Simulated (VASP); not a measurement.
VASP runs on Ta (bcc) share one base input (PBE GGA, plane waves, VASP's PBE PAW potentials (set 64)) and change the settings named in each case.

### INCAR
```
! general
SYSTEM =Ta
PREC   =Accurate
ENCUT  =400   ! plane-wave cut-off (eV)
LREAL  =.False.
LASPH  =.True.

! electronic loop
EDIFF  =1E-6   ! SCF stop (eV)
NELM   =100
ALGO   =Normal   ! blocked Davidson
LMAXMIX=6   ! l cut-off of mixed one-centre charges

! smearing
ISMEAR =1
SIGMA  =0.1   ! width (eV)

! functional
GGA    =PE   ! PBE

! ions
ISIF   =2

! output
LWAVE  =.False.
LCHARG =.False.
```

### KPOINTS
```
kpoints
0
gamma
14 14 14
0 0 0
```

**POSCAR**
```
Ta
1
   -1.6430110000     1.6843770000     1.6550640000
    1.6430110000    -1.6843770000     1.6550640000
    1.6430110000     1.6843770000    -1.6550640000
Ta
1
Direct
  0.0000000000   0.0000000000   0.0000000000
```

POTCAR, in this order: Ta_pv (PBE.64 set). Program: vasp_std.

```csv
change,pressure (GPa),electronic steps
base run,-0.37,11
ALGO = Fast,-0.22,13
ALGO = VeryFast,-0.35,19
ALGO = All,-0.37,15
ALGO = Damped,-0.41,20
ALGO = Conjugate,-0.37,15
```

The crystal is bcc Ta with its cell strained to orthorhombic symmetry (Immm). The cell was not relaxed at this level, and its one atom sits on its ideal site. All six runs end at the same energy (-11.8171 eV), so the spread in pressure is what the SCF stop leaves unconverged, not a different state.
